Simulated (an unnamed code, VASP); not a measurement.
# CdTe: VASP beside the unnamed code, part 2 of 2

Aim: how closely do two programs agree when they are given the same cell, functional and k mesh? The cell is taken from a series of runs on this material, whose earlier steps may have relaxed, scaled, displaced or heated it; both programs get it as it stands.

VASP 6.6.1 and the unnamed code.

So far. Step 2 (VASP: single point, HSE06): The run ends at a pressure of 1.13 GPa.

### Step 3. The unnamed code: single point, HSE06

Level of this step: the unnamed code beside VASP: Kohn-Sham DFT, plane waves, HSE06 (unnamed code).

The unnamed code runs on its PAW soft_1 files.

The same cell, functional, mesh and smearing now go to the unnamed code.

input.yaml

```yaml
crystal:
  lattice:
    - [0.0, 3.244835246, 3.244835246]
    - [3.244835246, 0.0, 3.244835246]
    - [3.244835246, 3.244835246, 0.0]
  atoms:
    - { symbol: Te, position: [0.75, 0.75, 0.75] }
    - { symbol: Cd, position: [0.0, 0.0, 0.0] }
kpoints:
  mp_grid: { grid: [5, 5, 5] }
scf:
  occupations: { method: fermi_dirac, width: 0.02 }
hamiltonian:
  xc: hse06
  pseudopotentials: { kind: paw, paw: { folder: soft_1 } }
basis:
  ecutwfc: 600
output:
  forces: true
  stress: true
```

The run is started by

```console
$ dft run input.yaml --threads 8 --pin off --max-ram 18432MiB --backend cpu --events-out ev --progress --plain --runs-dir out
```

Numbers of over 12 decimals in the logs are rounded to 6 here.

Output:

```text
Warning: output.stress: scf.convergence.dr2_threshold = 1e-7 eV (the SCF's general default) is looser than the 2e-10 eV advised for a printed stress (1e-10 eV for each atom of the cell: 2). What an SCF threshold leaves in a stress goes as its square root, and in the free energy as the threshold itself, and one threshold admits the most on a small cell: [figures from the program's tests cut] Set scf.convergence.dr2_threshold to 2e-10 eV or tighter. The threshold is an SCF's pass mark: one that does not reach it within its budget of iterations ends unconverged, or closes short of it on a stop that the run arms, and scf.convergence.dr2_threshold's page says what that costs each kind of run
Warning: output.stress: scf.exx.energy_threshold = 1e-6 eV is looser than the 2e-8 eV advised for a stress under a hybrid functional (1e-8 eV for each atom of the cell: 2). Every SCF of the exchange loop can meet its threshold on dr2 while the loop round them stops early: no threshold on dr2 bounds what that leaves in the stress. Set scf.exx.energy_threshold to 2e-8 eV or tighter. The threshold is the loop's pass mark: a loop that does not reach it within its budget of cycles ends unconverged, and scf.exx.energy_threshold's page has the law
Engine: dft, aarch64-unknown-linux-gnu
Pseudopotentials: kind: paw
Pseudopotential: Te, paw, valence charge 16, recommended cutoff 420 eV (normal), soft_1/Te.paw
Pseudopotential: Cd, paw, valence charge 20, recommended cutoff 420 eV (normal), soft_1/Cd.paw
Functional definition: HSE06
  parameter a = 0.25
  parameter omega = 0.11/bohr
  exchange = pbe_x - a*pbe_x_sr(omega) + a*exact_x_sr(omega)
  correlation = pbe_c
Crystal: 2 atoms, lattice volume = 68.329 Å³
Basis set: ecut = 600 eV, 2277 PW (Γ), exchange–correlation on 80×80×80 points (8 copies of the dense FFT grid, shifted against one another)
Bands: 22, of which v1, the nominal top of the filled ones, is band 18 counted from 1 (17 counted from 0)
Symmetry: 24 space group operations
Space group: F-43m (ITA 216), of the structure as read, at distance tolerance 4.1e-5 Å
k-points: 10 of 125 (time reversal used)
Non-local potential: Te, projectors of the file, l = 0: 2, l = 1: 2, l = 2: 2, l = 3: 1
Non-local potential: Cd, projectors of the file, l = 0: 3, l = 1: 2, l = 2: 2, l = 3: 1
PAW form: soft (Blöchl's): semilocal exchange-correlation on the pseudo side does not see the compensation charge
PAW frozen core: Te, regenerated for the run's functional, and the local potential with it (the file was generated under x = pbe(κ = 0.804, μ = 0.219515), c = pbe(β = 0.066725))
PAW frozen core: Cd, regenerated for the run's functional, and the local potential with it (the file was generated under x = pbe(κ = 0.804, μ = 0.219515), c = pbe(β = 0.066725))
PAW one-centre angular grid: Te, 590 points (default); XC on 64 Gauss nodes
PAW one-centre angular grid: Cd, 590 points (default); XC on 64 Gauss nodes
Initial density: superposition of atomic densities (chi_scale 0.1, normalization cell, long waves kept (reshape's long-wave potential 0.00 eV rms))
Initial wavefunctions: pseudopotential atomic-orbital guess
Functional: x = pbe(κ = 0.804, μ = 0.219515), c = pbe(β = 0.066725), warm-up for x = pbe(κ = 0.804, μ = 0.219515) + 0.25 (exact − pbe) at short range (hse, ω = 0.207870 Å⁻¹), c = pbe(β = 0.066725); HSE06 as pw.x's `hse` composes it (authors' and Libxc's form: `xc: wpbeh`)
iter 1 solved again at ethr=5.82e-4 eV; its pass at ethr=1.00e-1 eV (dr2=2.10e-1 eV) is discarded
SCF iter   1: F=—  HF=-15235.481279 eV  |F-HF|=—  |Δ(HF+E_count)|=         —  Δρ=2.09e-2  dr2=2.06e-1  ethr=5.82e-4  ⟨swp⟩=5.4  Hψ=1272  notcnv=0
preconditioner: auto → none  [insulator: Δε(μ)=0.662 eV  Ē_g=11.571 eV  σ=0.020 eV  W_gap=1.00  n_scr=14 (ndim 8)  ℏωp=19.1 eV  f_vac=0.157  D(μ)=0.00/eV (n_scr^D=0)]
SCF iter   2: F=—  HF=-15235.457210 eV  |F-HF|=—  |Δ(HF+E_count)|=   2.41e-2  Δρ=8.90e-3  dr2=4.37e-2  ethr=5.72e-4  ⟨swp⟩=3.0  Hψ=557  notcnv=0
SCF iter   3: F=—  HF=-15235.460782 eV  |F-HF|=—  |Δ(HF+E_count)|=   3.57e-3  Δρ=4.19e-3  dr2=7.53e-3  ethr=1.21e-4  ⟨swp⟩=3.0  Hψ=554  notcnv=0
iter 4 solved again at ethr=2.85e-7 eV; its pass at ethr=2.09e-5 eV (dr2=1.03e-4 eV) is discarded
SCF iter   4: F=—  HF=-15235.461613 eV  |F-HF|=—  |Δ(HF+E_count)|=   8.31e-4  Δρ=6.02e-4  dr2=1.05e-4  ethr=2.85e-7  ⟨swp⟩=3.9  Hψ=1045  notcnv=0
SCF iter   5: F=-15235.461670 eV  HF=-15235.461670 eV  |F-HF|=4.38e-7  |Δ(HF+E_count)|=   5.72e-5  Δρ=1.55e-4  dr2=1.00e-5  ethr=2.85e-7  ⟨swp⟩=3.2  Hψ=483  notcnv=0
SCF 1 stopped early in 5 iterations: F = -15235.461670 eV  dr2 = 1.00e-5
  greatest PAW one-centre occupation: 1.000 electrons in one spin orbital (limit 2), on the Cd atom at site 1 (counted from 0), in its partial waves of l = 0
Initial density: handed on by an earlier stage of this run
Initial wavefunctions: those handed on with the density
Functional: x = pbe(κ = 0.804, μ = 0.219515) + 0.25 (exact − pbe) at short range (hse, ω = 0.207870 Å⁻¹), c = pbe(β = 0.066725); HSE06 as pw.x's `hse` composes it (authors' and Libxc's form: `xc: wpbeh`)
Exchange kernel: α = 0.2500, screened, ω = 0.2079 Å⁻¹, Wigner–Seitz truncation, v(0) = 1046.3711 eV·Å³, q-mesh 5×5×5, nearest image of the exchange supercell L = 22.94 Å, pair-density grid 20×20×20, without the augmentation charges, whose exchange is taken in its separable form by FFT convolution over the k-point mesh (sized by the pseudopotential files, 30×30×30 at the most), smooth part of the exact exchange by density-matrix convolution
Frozen-core exchange: fock
SCF iter   1: F=—  HF=-15243.785890 eV  |F-HF|=—  |Δ(HF+E_count)|=         —  Δρ=6.04e-3  dr2=1.81e-2  ethr=2.78e-7  ⟨swp⟩=7.9  Hψ=1106  notcnv=0
preconditioner: auto → none  [insulator: Δε(μ)=1.559 eV  Ē_g=13.226 eV  σ=0.020 eV  W_gap=1.00  n_scr=14 (ndim 8)  ℏωp=19.1 eV  f_vac=0.190  D(μ)=0.00/eV (n_scr^D=0)]
SCF iter   2: F=—  HF=-15243.781079 eV  |F-HF|=—  |Δ(HF+E_count)|=   4.81e-3  Δρ=1.64e-3  dr2=1.58e-3  ethr=2.78e-7  ⟨swp⟩=4.0  Hψ=767  notcnv=0
SCF iter   3: F=—  HF=-15243.788802 eV  |F-HF|=—  |Δ(HF+E_count)|=   7.72e-3  Δρ=1.20e-3  dr2=6.40e-4  ethr=2.78e-7  ⟨swp⟩=4.2  Hψ=756  notcnv=0
SCF iter   4: F=—  HF=-15243.788679 eV  |F-HF|=—  |Δ(HF+E_count)|=   1.23e-4  Δρ=1.86e-4  dr2=3.18e-5  ethr=2.78e-7  ⟨swp⟩=4.0  Hψ=550  notcnv=0
SCF iter   5: F=-15243.788814 eV  HF=-15243.788819 eV  |F-HF|=4.41e-6  |Δ(HF+E_count)|=   1.39e-4  Δρ=1.09e-4  dr2=8.48e-6  ethr=3.63e-8  ⟨swp⟩=4.2  Hψ=601  notcnv=0
SCF 2 stopped early in 5 iterations: F = -15243.788814 eV  dr2 = 8.48e-6
  greatest PAW one-centre occupation: 1.002 electrons in one spin orbital (limit 2), on the Cd atom at site 1 (counted from 0), in its partial waves of l = 0
hybrid outer 1: dexx = +8.986e-3 eV, tail = 5.63e-5 eV
Exchange kernel: α = 0.2500, screened, ω = 0.2079 Å⁻¹, Wigner–Seitz truncation, v(0) = 1046.3711 eV·Å³, q-mesh 5×5×5, nearest image of the exchange supercell L = 22.94 Å, pair-density grid 20×20×20, without the augmentation charges, whose exchange is taken in its separable form by FFT convolution over the k-point mesh (sized by the pseudopotential files, 30×30×30 at the most), smooth part of the exact exchange by density-matrix convolution
Frozen-core exchange: fock
SCF iter   1: F=—  HF=-15243.788798 eV  |F-HF|=—  |Δ(HF+E_count)|=         —  Δρ=3.67e-5  dr2=5.04e-7  ethr=7.81e-7  ⟨swp⟩=4.4  Hψ=499  notcnv=0
preconditioner: auto → none  [insulator: Δε(μ)=1.623 eV  Ē_g=13.167 eV  σ=0.020 eV  W_gap=1.00  n_scr=14 (ndim 8)  ℏωp=19.1 eV  f_vac=0.193  D(μ)=0.00/eV (n_scr^D=0)]
SCF iter   2: F=—  HF=-15243.788799 eV  |F-HF|=—  |Δ(HF+E_count)|=   6.14e-7  Δρ=2.20e-5  dr2=2.99e-7  ethr=1.22e-9  ⟨swp⟩=4.0  Hψ=728  notcnv=0
SCF iter   3: F=—  HF=-15243.788799 eV  |F-HF|=—  |Δ(HF+E_count)|=   5.16e-8  Δρ=4.30e-6  dr2=5.96e-8  ethr=6.47e-10  ⟨swp⟩=3.0  Hψ=469  notcnv=0
SCF iter   4: F=—  HF=-15243.788799 eV  |F-HF|=—  |Δ(HF+E_count)|=   3.62e-7  Δρ=7.05e-6  dr2=3.08e-8  ethr=1.47e-11  ⟨swp⟩=4.4  Hψ=768  notcnv=0  defer=2
SCF iter   5: F=-15243.788799 eV  HF=-15243.788799 eV  |F-HF|=4.76e-9  |Δ(HF+E_count)|=   1.22e-8  Δρ=3.02e-6  dr2=4.47e-9  ethr=1.47e-11  ⟨swp⟩=3.9  Hψ=549  notcnv=0
SCF 3 converged in 5 iterations: F = -15243.788799 eV  dr2 = 4.47e-9
  Residual-converged pass: ⟨swp⟩=3.0  Hψ=352  notcnv=0  max |occ|·‖R‖ = 2.4e-6 eV (tolerance 2.4e-6 eV)  dr2=4.47e-9  dr2_onsite=1.94e-9  max |Δocc| = 0.0e0
hybrid outer 2: dexx = +5.120e-7 eV, tail = 2.90e-8 eV, Δε = 4.75e-3 eV (about 1.63e-4 eV left of the loop's levels)
hybrid SCF converged: 2 outer / 10 inner (+5 warm-up), last move |dexx| = 5.12e-7 eV, tail = 2.90e-8 eV
Stability not checked: this state was not tested for a lower state beside it, because the functional holds exact exchange (a hybrid, or Hartree-Fock), whose exchange loop this test does not read (fock_operator; see scf.lower_state_search)
Free energy (F): -15243.788799 eV
Frozen-core exchange: fock
Harris-Foulkes:  -15243.788799 eV  (|F-HF|=4.76e-9)
Internal energy: -15243.788799 eV  (E = F + TS)
E sigma→0 (E₀):  -15243.788799 eV
Fermi energy:    7.734707 eV
--- Per-component energies (eV) ---
  E_band       = -881.529691
  E_kinetic    = 613.766076
  E_local      = -5819.765303  (includes V_loc(G=0)·N_el)
  E_nonlocal   = 184.420561
  E_hartree    = 2745.544789
  E_xc         = -223.447226
  E_vxc        = -237.115090  (∫ρ·V_xc dr)
  E_exx        = -133.529398  (= α·E_x^exact, valence–valence)
  E_paw        = -8703.800691  (= ΣΔE_a)
  E_vpaw       = -846.871897  (= ΣTr[D̂ρ^β])
  E_aug_tail   = -0.000059  (compensation charges beyond the density's cutoff)
  E_ewald      = -3906.194838
  E_core_change = -0.782710  (= ΣΔE_core)
  E_smearing   = -0.000000  (= −TS)
  E_closure    = 0.000000  (closes the sum)
  Σ components = -15243.788799   (vs F -15243.788799, Δ=1.82e-12)
--- Forces (eV/Å), atoms counted from 1 ---
  atom   1  Te     0.00000000    -0.00000000     0.00000000
  atom   2  Cd    -0.00000000     0.00000000    -0.00000000
  max |Σ_I F_I| component: 9.25e-18 eV/Å
--- Stress (GPa, compression-positive) ---
        1.494680      -0.000000      -0.000000
        0.000000       1.494680       0.000000
       -0.000000       0.000000       1.494680
  P = ⅓ Tr σ = 1.4947 GPa (14.947 kbar)
--- Band table (eV; the first three rows and the last of 10) ---
  k-point 0: bands = [... 14 lower, -2.4396, 6.9127, 6.9127, 6.9127, 8.5347]
  k-point 1: bands = [... 14 lower, -2.4408, 4.7226, 6.5897, 6.5897, 9.6952]
  k-point 2: bands = [... 14 lower, -2.1067, 2.5561, 6.1561, 6.1561, 9.6030]
  k-point 9: bands = [... 14 lower, -1.8212, 2.5964, 4.4113, 5.0870, 11.7306]
  guard bands above this table: 3 of the run's 22 bands. The solve was not asked for them (output.publish_guard_bands: true or output.eigenvalues: true publishes all)
```

Together with a second run for the bands (not shown), it took 4.8 min on 8 threads of Arm Neoverse V1, shared host.

Reading the cycles: dr2 is the Hartree energy of the density residual (eV), the measure of convergence; HF is the Harris–Foulkes estimate of the energy, which meets the free energy F at convergence.

The run ends at a pressure of 1.49 GPa.

### Step 4. Differences

Known differences besides the potentials themselves: exact exchange at q = 0 is treated differently, which shows on coarse meshes; VASP keeps PBE cores, the unnamed code makes them for the functional; the data sets hold 36 valence electrons in the unnamed code (on its PAW soft_1 files) and 18 in VASP; the cutoff is 600 eV in the unnamed code and 400 eV in VASP; VASP takes a coarser grid for exact exchange (PRECFOCK = Fast). Total energies have different zeros and are not compared.

Both answers:

```csv
quantity,unnamed code,VASP,difference
pressure (GPa),1.49,1.13,+0.37
gap on the k mesh (eV),1.622,1.536,+0.086
```

A gap on the mesh is an upper bound, since the band edges may lie between its points.

### Step 5. Results

| Item | Value |
| --- | --- |
| difference in gap on the k mesh (single point, HSE06) | 0.086 eV |

The difference in gap on the k mesh is 0.086 eV (single point, HSE06), beyond the 0.08 eV picked in this series as the mark of a large difference. The data sets hold unlike numbers of valence electrons (36 in the unnamed code and 18 in VASP), so part of the differences may come from the potentials. What causes the difference of the single point, HSE06 pair stays open here. Such differences can come from data sets, numerical settings and the points named under the comparisons, not from the functional's error against experiment.

[Lines on the potential files, build, host, timing and source positions are cut from VASP's logs without a mark.]

[Logs are printed without paths, hosts, clocks, repeated set-up lines and the standing remarks that a program may print on its own settings, such as how far it seeks lower states.]

[Hosts, paths, dates, database ids (printed as entryN), source tags and the programs' standing remarks are cut or masked in the printed files.]

[VASP runs that did not converge can be left out without a line of their own.]
